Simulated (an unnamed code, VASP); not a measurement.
# Cross-check of WS2 (1T WS2 monolayer) between VASP and the unnamed code, part 2 of 2

One calculation is typed for both programs; each brings its own data sets. How far apart do they land? Of the first pair: The structure shown is the end of the unnamed-code relaxation below.

VASP 6.6.1 and the unnamed code.

So far: Set-up; the unnamed code: relaxation, PBE; VASP: single point, PBE, cell relaxed in part, pair 1; Side by side.

**6. VASP: single point, PBE, start cell, pair 2**

Level of this step: PBE, no spin polarisation; plane waves and PAW (W, S) (VASP).

The same cell, functional, mesh and smearing now go to VASP, with its own data sets.

The input, INCAR:

```
SYSTEM = WS2
PREC = Accurate
ENCUT = 520
EDIFF = 1E-06
NELM = 120
ISMEAR = -1
SIGMA = 0.05
LREAL = .FALSE.
ALGO = Normal
GGA = PE
NBANDS = 15
LASPH = .TRUE.
LORBIT = 11
LWAVE = .FALSE.
LCHARG = .FALSE.
ISIF = 2
GGA_COMPAT = .FALSE.
```

The input, POSCAR:

```
WS2
1.0
    3.6632400000      0.0000000000      0.0000000000
   -1.8316200000      3.1724590000      0.0000000000
    0.0000000000      0.0000000000     16.0800000000
W S
1 2
Direct
    0.0000000000      0.0000000000      0.5000000000
    0.3333333859      0.6666667717      0.5958092040
    0.6666666141      0.3333332283      0.4041907960
```

The input, KPOINTS:

```
Automatic mesh
0
Gamma
5 5 1
0 0 0
```

PAW data sets: W and S (PBE family, release 64).

Started as:

```bash
$ mpirun -np 1 vasp_std
```

Numbers of over 12 decimals in the logs are rounded to 6 here.

The log of the run:

```text
[... set-up lines as in an earlier step ...]
 entering main loop
       N       E                     dE             d eps       ncg     rms          rms(c)
DAV:   1     0.107706696476E+03    0.10771E+03   -0.62171E+03   150   0.897E+02
DAV:   2    -0.988171686507E+01   -0.11759E+03   -0.11147E+03   246   0.160E+02
DAV:   3    -0.235904363984E+02   -0.13709E+02   -0.13489E+02   206   0.635E+01
DAV:   4    -0.238937529363E+02   -0.30332E+00   -0.30237E+00   207   0.117E+01
[...]
DAV:  20    -0.214501909105E+02   -0.47884E-05   -0.34964E-07   159   0.435E-03    0.334E-03
DAV:  21    -0.214501952878E+02   -0.43772E-05   -0.20921E-07   160   0.245E-03    0.822E-04
DAV:  22    -0.214501958201E+02   -0.53232E-06   -0.21411E-08   145   0.903E-04
   1 F= -.21450196E+02 E0= -.21441650E+02  d E =-.170919E-01
```

OUTCAR, selected parts (step 6):

```text
  Total      -10.0439225    -10.0439231     -6.8366708      0.0000000      0.0000000      0.0000000
  in kB      -86.1125596    -86.1125651    -58.6148716      0.0000000      0.0000000      0.0000000
  external PRESSURE =     -76.9466654 kB  Pullay stress =       0.0000000 kB

 POSITION                                       TOTAL-FORCE (eV/Angst)
 -----------------------------------------------------------------------------------
      0.00000      0.00000      8.04000         0.000000      0.000000      0.000000
      0.00000      2.11497      9.58061        -0.000000     -0.000000     -2.211476
      1.83162      1.05749      6.49939        -0.000000      0.000000      2.211476
 -----------------------------------------------------------------------------------
    total drift:                                0.000000     -0.000000     -0.000000

  FREE ENERGIE OF THE ION-ELECTRON SYSTEM (eV)
  ---------------------------------------------------
  free  energy   TOTEN  =       -21.4501958201 eV

  energy  without entropy=      -21.4331039476  energy(sigma->0) =      -21.44164988

[... 3 further parts left out ...]
[key lines of the parts left out:]
E-fermi :  -2.0425
```

**7. Comparison**

What differs besides the data sets and the points named for the pairs above, as far as they apply: the data sets hold 26 valence electrons in the unnamed code (on its default PAW (the set named soft_2) files) and 18 in VASP; the cutoff is 420 eV in the unnamed code and 520 eV in VASP. Total energies have different zeros and are not compared.

Forces (eV/Å; atoms numbered as in POSCAR):

```
atom       unnamed x, y, z          VASP x, y, z
  W1   0.000, 0.000, 0.000   0.000, 0.000, 0.000
  S2  0.000, 0.000, -2.147  0.000, 0.000, -2.211
  S3   0.000, 0.000, 2.147   0.000, 0.000, 2.211
```

The forces differ by 31 meV/Å r.m.s., which is 2.9 % of the r.m.s. force of 1.042 eV/Å (both taken over all components). Where the cell holds vacuum, a pressure given here is an average over it and none of the material.

**8. The unnamed code: relaxation, PBE**

This run makes the geometry at which the two programs are then compared.

The structure compared here is the end of the unnamed-code relaxation.

This is the run of step 5 again, met here at its other cell.

**9. VASP: single point, PBE, cell relaxed in part, pair 3**

The same cell, functional, mesh and smearing now go to VASP, with its own data sets.

INCAR, as its differences from that of step 6:

```diff
@@ -2,3 +2,3 @@
 PREC = Accurate
-ENCUT = 520
+ENCUT = 600
 EDIFF = 1E-06
```

The input, POSCAR:

```
WS2
1.0
    3.2420234256      0.0000000000      0.0000000000
   -1.6210117128      2.8076746462      0.0000000000
    0.0000000000      0.0000000000     16.0800000000
W S
1 2
Direct
    0.0000000000      0.0000000000      0.5000000000
    0.3333333333      0.6666666667      0.5964760051
    0.6666666667      0.3333333333      0.4035239949
```

KPOINTS is that of step 6.

Started as:

```bash
$ mpirun -np 1 vasp_std
```

The log of the run:

```text
[... set-up lines as in an earlier step ...]
 entering main loop
       N       E                     dE             d eps       ncg     rms          rms(c)
DAV:   1     0.124506082808E+03    0.12451E+03   -0.71200E+03   150   0.104E+03
DAV:   2    -0.108393126127E+02   -0.13535E+03   -0.12511E+03   209   0.197E+02
DAV:   3    -0.240744962845E+02   -0.13235E+02   -0.13101E+02   206   0.688E+01
DAV:   4    -0.244141058006E+02   -0.33961E+00   -0.33616E+00   229   0.121E+01
[...]
DAV:  19    -0.227994647071E+02   -0.28642E-05   -0.12492E-07   145   0.175E-03    0.923E-04
DAV:  20    -0.227994680712E+02   -0.33641E-05   -0.20407E-07   131   0.172E-03    0.553E-04
DAV:  21    -0.227994683745E+02   -0.30328E-06   -0.19652E-08   131   0.800E-04
   1 F= -.22799468E+02 E0= -.22788592E+02  d E =-.217531E-01
```

Parts of OUTCAR (step 9):

```text
  Total       -0.2598767     -0.2598767     -0.1905322     -0.0000000     -0.0000000      0.0000000
  in kB       -2.8446503     -2.8446503     -2.0855950     -0.0000000     -0.0000000      0.0000000
  external PRESSURE =      -2.5916319 kB  Pullay stress =       0.0000000 kB

 POSITION                                       TOTAL-FORCE (eV/Angst)
 -----------------------------------------------------------------------------------
      0.00000      0.00000      8.04000        -0.000000      0.000000      0.000000
     -0.00000      1.87178      9.59133         0.000000      0.000000     -0.058789
      1.62101      0.93589      6.48867        -0.000000     -0.000000      0.058789
 -----------------------------------------------------------------------------------
    total drift:                               -0.000000      0.000000      0.000000

  FREE ENERGIE OF THE ION-ELECTRON SYSTEM (eV)
  ---------------------------------------------------
  free  energy   TOTEN  =       -22.7994683745 eV

  energy  without entropy=      -22.7777152530  energy(sigma->0) =      -22.78859181

[... 1 part as in an earlier step ...]

[... 2 further parts left out ...]
[key lines of the parts left out:]
E-fermi :  -0.9977
```

**10. Side by side**

What differs besides the data sets and the points named for the pairs above, as far as they apply: the data sets hold 26 valence electrons in the unnamed code (on its default PAW (the set named soft_2) files) and 18 in VASP. Total energies have different zeros and are not compared.

Compared:

```
      quantity  unnamed  VASP  difference
pressure (GPa)   -0.01  -0.26       +0.25
```

Forces (eV/Å; atoms numbered as in POSCAR):

```
atom       unnamed x, y, z          VASP x, y, z
  W1   0.000, 0.000, 0.000   0.000, 0.000, 0.000
  S2  0.000, 0.000, -0.003  0.000, 0.000, -0.059
  S3   0.000, 0.000, 0.003   0.000, 0.000, 0.059
```

The forces differ by 26 meV/Å r.m.s., where the r.m.s. force is 0.001 eV/Å in the unnamed code and 0.028 eV/Å in VASP: the atoms lie near their places of rest in the unnamed code, so a percentage would say little (all taken over all components). Where the cell holds vacuum, a pressure given here is an average over it and none of the material.

**11. Outcome**

- r.m.s. force difference (single point, PBE, cell relaxed in part, pair 1): 28 meV/Å
- r.m.s. force difference (single point, PBE, start cell, pair 2): 2.9 % of the r.m.s. force
- r.m.s. force difference (single point, PBE, cell relaxed in part, pair 3): 26 meV/Å

**Reading.** The r.m.s. force difference is 28 meV/Å (single point, PBE, cell relaxed in part, pair 1), beyond the 12 meV/Å picked in this series as the mark of a large difference. The data sets hold unlike numbers of valence electrons (26 in the unnamed code and 18 in VASP), so part of the differences may come from the potentials. What causes the difference of the single point, PBE, cell relaxed in part, pair 1 pair stays open here. What causes the difference of the single point, PBE, cell relaxed in part, pair 3 pair stays open here. 1 further pair of this series is not shown here. Such differences can come from data sets, numerical settings and the points named under the comparisons, not from the functional's error against experiment.

[Lines on the potential files, build, host, timing and source positions are cut from VASP's logs without a mark.]

[Logs are printed without paths, hosts, clocks, repeated set-up lines and the standing remarks that a program may print on its own settings, such as how far it seeks lower states.]

[Hosts, paths, dates, database ids (printed as entryN), source tags and the programs' standing remarks are cut or masked in the printed files.]

[VASP runs that did not converge can be left out without a line of their own.]
